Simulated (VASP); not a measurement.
Output of a VASP run:

### OSZICAR
```
       N       E                     dE             d eps       ncg     rms          rms(c)
DAV:   1     0.901710895265E+02    0.90171E+02   -0.68270E+03   934   0.883E+02
DAV:   2    -0.713388453481E+00   -0.90884E+02   -0.86722E+02  1060   0.246E+02
DAV:   3    -0.437100455403E+01   -0.36576E+01   -0.36237E+01  1010   0.505E+01
DAV:   4    -0.439121758541E+01   -0.20213E-01   -0.20203E-01  1030   0.367E+00
DAV:   5    -0.439132673431E+01   -0.10915E-03   -0.10915E-03  1035   0.261E-01    0.692E+00
DAV:   6    -0.409521200405E+01    0.29611E+00   -0.62468E-01  1332   0.118E+01    0.549E+00
DAV:   7    -0.408644101490E+01    0.87710E-02   -0.11880E-01   965   0.280E+00    0.255E+00
DAV:   8    -0.408568627572E+01    0.75474E-03   -0.13883E-02   970   0.166E+00    0.198E-01
DAV:   9    -0.408553762382E+01    0.14865E-03   -0.19926E-03  1060   0.683E-01    0.728E-02
DAV:  10    -0.408554256248E+01   -0.49387E-05   -0.19217E-04   970   0.197E-01    0.331E-02
DAV:  11    -0.408555997869E+01   -0.17416E-04   -0.54407E-05   940   0.842E-02    0.140E-02
DAV:  12    -0.408555741004E+01    0.25686E-05   -0.12839E-05   985   0.539E-02    0.506E-03
DAV:  13    -0.408555770970E+01   -0.29966E-06   -0.18803E-06   869   0.923E-03
   1 F= -.40855577E+01 E0= -.40856523E+01  d E =-.408556E+01
       N       E                     dE             d eps       ncg     rms          rms(c)
DAV:   1    -0.408642339272E+01   -0.86598E-03   -0.17679E-02   970   0.166E+00    0.222E-01
DAV:   2    -0.408567650770E+01    0.74689E-03   -0.18006E-03   960   0.638E-01    0.749E-02
DAV:   3    -0.408559224440E+01    0.84263E-04   -0.24044E-04   965   0.162E-01    0.754E-02
DAV:   4    -0.408558108759E+01    0.11157E-04   -0.19331E-05   945   0.402E-02    0.800E-03
DAV:   5    -0.408557976829E+01    0.13193E-05   -0.74245E-06   915   0.402E-02    0.557E-03
DAV:   6    -0.408557957750E+01    0.19078E-06   -0.11727E-06   475   0.161E-02
   2 F= -.40855796E+01 E0= -.40856740E+01  d E =-.218678E-04
```

OUTCAR:
```
------------------------ aborting loop because EDIFF is reached ----------------------------------------
  FORCE on cell =-STRESS in cart. coord.  units (eV):
  Direction    XX          YY          ZZ          XY          YZ          ZX
  --------------------------------------------------------------------------------------
  Total       -0.0086819     -0.0086819     -0.0086819      0.0000000      0.0000000      0.0000000
  in kB       -0.2270315     -0.2270315     -0.2270315      0.0000000      0.0000000      0.0000000
  external PRESSURE =      -0.2270315 kB  Pullay stress =       0.0000000 kB
  volume of cell :       61.27
      direct lattice vectors                 reciprocal lattice vectors
     0.000000000  3.128986677  3.128986677    -0.159796142  0.159796142  0.159796142
     3.128986677  0.000000000  3.128986677     0.159796142 -0.159796142  0.159796142
     3.128986677  3.128986677  0.000000000     0.159796142  0.159796142 -0.159796142
  FREE ENERGIE OF THE ION-ELECTRON SYSTEM (eV)
  ---------------------------------------------------
  free  energy   TOTEN  =        -4.0855795775 eV

  energy  without entropy=       -4.0858629745  energy(sigma->0) =       -4.08567404

 reached required accuracy - stopping structural energy minimisation
```
(Selected blocks of OUTCAR.)

**POSCAR**
```
HgSe
1
    0.0000000000     3.1265807896     3.1265807896
    3.1265807896     0.0000000000     3.1265807896
    3.1265807896     3.1265807896     0.0000000000
Hg Se
1 1
Direct
  0.0000000000   0.0000000000   0.0000000000
  0.2500000000   0.2500000000   0.2500000000
```

Problem. Reconstruct the remaining input files.

Solution. This is not unique; one that fits is the input of the run itself, PBE GGA, plane waves, VASP's PBE PAW potentials (set 64).

KPOINTS:
```
K-points
0
G
9 9 9
0 0 0
```

**INCAR**
```
SYSTEM = HgSe
PREC = Accurate
ENCUT = 350
EDIFF = 1E-6
NELM = 100
ALGO = Normal
LREAL = .FALSE.
LASPH = .TRUE.
ISMEAR = 1
SIGMA = 0.1
GGA = PE
LMAXMIX = 6
LWAVE = .FALSE.
LCHARG = .FALSE.
IBRION = 2
ISIF = 3
NSW = 60
EDIFFG = -0.01
```

POTCAR, in this order: Hg Se (PBE.64 set). Program: vasp_std.

The compound is HgSe in the zinc blende structure. This run relaxes it. Symmetry was kept, so distortions that lower it aren't found. The start is the result of an earlier pass.
